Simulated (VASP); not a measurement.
```
CELL_PARAMETERS angstrom
      1.90088    -3.29241     0.00000
      1.90088     3.29241     0.00000
      0.00000     0.00000     5.13930
ATOMIC_POSITIONS crystal
  Mn 0.00000 0.00000 0.50000
  Mn 0.00000 0.00000 0.00000
  Sb 0.33333 0.66667 0.25000
  Sb 0.66667 0.33333 0.75000
```
Starting moments (μB, in the order of the record's atoms Mn Mn Sb Sb): 2.1 2.1 -0.1 -0.1.

These are LDA (Ceperley-Alder, Perdew-Zunger), VASP's LDA PAW potentials (set 64) (plane waves; VASP) values and carry that method's errors. Run with 500 eV cut-off, 9×9×6 Γ-centred mesh, first-order Methfessel-Paxton smearing of 0.10 eV, potentials Mn_pv Sb.

Energy and stress use the plane-wave basis of the starting cell.

Q: The ions, cell shape and volume at an external pressure of 20.0 GPa are relaxed. Give the cell that the relaxation ends in.

A: 
```
CELL_PARAMETERS angstrom
      1.94068    -3.36135     0.00000
      1.94068     3.36135     0.00000
      0.00000     0.00000     4.60167
ATOMIC_POSITIONS crystal
  Mn 0.00000 0.00000 0.50000
  Mn 0.00000 0.00000 0.00000
  Sb 0.33333 0.66667 0.25000
  Sb 0.66667 0.33333 0.75000
```
Space group P6_3/mmc (194), at a tolerance of 0.03 Å. The cell ends with 0.00 μB, on the sites 0.00 0.00 0.00 0.00 μB.

Q: How do energy and volume change from the first to the last step?

A: The energy (σ→0) changes by +38.6 meV/atom and the volume by -6.7 %, in 17 ionic steps.

```
step  E(σ→0) (eV)  max force (eV/Å)  pressure (GPa)  volume (Å³)
----  -----------  ----------------  --------------  -----------
1        -29.3091             0.000            9.99        64.33
2        -28.0161             0.000           42.77        55.42
3        -28.9580             0.000           19.21        60.48
4        -28.9339             0.000           19.93        60.28
5        -28.9185             0.000           21.74        59.57
6        -28.7001             0.000           32.85        57.28
7        -28.8210             0.000           28.48        58.10
8        -28.8377             0.000           28.28        58.14
9        -28.8804             0.000           27.84        58.26
10       -28.9215             0.000           27.16        58.47
11       -28.9185             0.000           27.29        58.43
12       -28.9783             0.000           25.55        58.80
13       -29.1356             0.000           20.63        59.89
14       -29.1529             0.000           20.20        60.02
15       -29.1590             0.000           19.91        60.07
16       -29.1579             0.000           19.85        60.06
17       -29.1547             0.000           20.00        60.04
```

The compound is MnSb in the NiAs type structure. This run relaxes it under an external pressure of 20 GPa. Symmetry was kept, so distortions that lower it aren't found.
